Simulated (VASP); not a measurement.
All values below come from PBEsol GGA, VASP's PBE PAW potentials (set 64) (plane waves; VASP).

A VASP calculation is set up with these files.

**KPOINTS**
```
Regular mesh
0
gamma
 11 11 7
```

### POSCAR
```
C
1.0
  2.1308995803  -1.2303559330  -0.0041118704
  2.1308995803   1.2303559330  -0.0041118704
 -1.3881437928   0.0000000000   3.5923562972
C
2
Cart
  2.1633526513   0.0000000000   3.5854825358
  0.7103027165   0.0000000000  -0.0013499794
```

### INCAR
```
! general
SYSTEM = C
PREC   = Accurate
ENCUT  = 650
LREAL  = F
LASPH  = T

! electronic loop
EDIFF  = 1E-7
NELM   = 100
ALGO   = Normal

! smearing
ISMEAR = 0
SIGMA  = 0.05

! functional
GGA    = PS

! ions
IBRION = 6
NSW    = 1
ISIF   = 3
POTIM  = 0.015
NFREE  = 2

! output
LWAVE  = F
LCHARG = F
```

POTCAR, in this order: C (PBE.64 set). Program: vasp_std.

The run wrote:

### OUTCAR
```
 ion  position               nearest neighbor table
   1  0.833  0.833  1.000-   2 1.42   2 1.42   2 1.42
   2  0.167  0.167  0.000-   1 1.42   1 1.42   1 1.42
  LATTYP: Found a base centered monoclinic cell.
 ALAT       =     4.2618070950
 B/A-ratio  =     0.5773869655
 C/A-ratio  =     0.9036610979
 COS(beta)  =    -0.3622410018
 Subroutine PRICEL returns:
 Original cell was already a primitive cell.
 Subroutine GETGRP returns: Found  4 space group operations
The static configuration has the point symmetry C_2h.
The dynamic configuration has the point symmetry C_2h.
 Subroutine INISYM returns: Found  4 space group operations
 Subroutine IBZKPT returns following result:
 Found    234 irreducible k-points:

 Following reciprocal coordinates:
            Coordinates               Weight
  0.000000  0.000000  0.000000      1.000000
  0.090909  0.000000  0.000000      4.000000
  0.181818  0.000000 -0.000000      4.000000
  0.272727  0.000000  0.000000      4.000000
  0.363636  0.000000  0.000000      4.000000
  0.454545  0.000000  0.000000      4.000000
  0.090909  0.090909  0.000000      2.000000
  0.181818  0.090909 -0.000000      4.000000
  0.272727  0.090909  0.000000      4.000000
  0.363636  0.090909  0.000000      4.000000
  0.454545  0.090909  0.000000      4.000000
 -0.454545  0.090909  0.000000      4.000000
 -0.363636  0.090909  0.000000      4.000000
 -0.272727  0.090909 -0.000000      4.000000
 -0.181818  0.090909  0.000000      4.000000
 -0.090909  0.090909  0.000000      2.000000
  0.181818  0.181818 -0.000000      2.000000
  0.272727  0.181818  0.000000      4.000000
  0.363636  0.181818 -0.000000      4.000000
  0.454545  0.181818 -0.000000      4.000000
 -0.454545  0.181818  0.000000      4.000000
...
```

**OUTCAR**
```


 TOTAL ELASTIC MODULI (kBar)
 Direction    XX          YY          ZZ          XY          YZ          ZX
 --------------------------------------------------------------------------------
 XX        9951.7000   1803.4762    -16.0783      0.0000     -0.0000    -18.7414
 YY        1803.4762   9945.2948    -11.0033     -0.0000      0.0000     -3.2771
 ZZ         -16.0783    -11.0033    103.9518      0.0000     -0.0000     -2.1130
 XY           0.0000     -0.0000      0.0000   4069.7894     -7.6393      0.0000
 YZ          -0.0000      0.0000     -0.0000     -7.6393     27.4593     -0.0000
 ZX         -18.7414     -3.2771     -2.1130      0.0000     -0.0000     25.6895
 --------------------------------------------------------------------------------
```
(Selected blocks of OUTCAR.)

Tensors are in the Cartesian frame of the cell as typed.

The structure comes from a computed database's C entry (C2/m); how it stands against other phases isn't given here. It is graphite with flat layers stacked along z, each shifted the same way by about one bond length (close to ABC, or rhombohedral, stacking, not the AB stacking of ordinary graphite), and was relaxed first. PBEsol has no van der Waals dispersion, so it binds the layers too weakly: the spacing is too wide and the ZZ modulus much too small, and the YZ and ZX shear moduli aren't reliable either. The stiff in-plane moduli come from covalent bonds and depend far less on this.
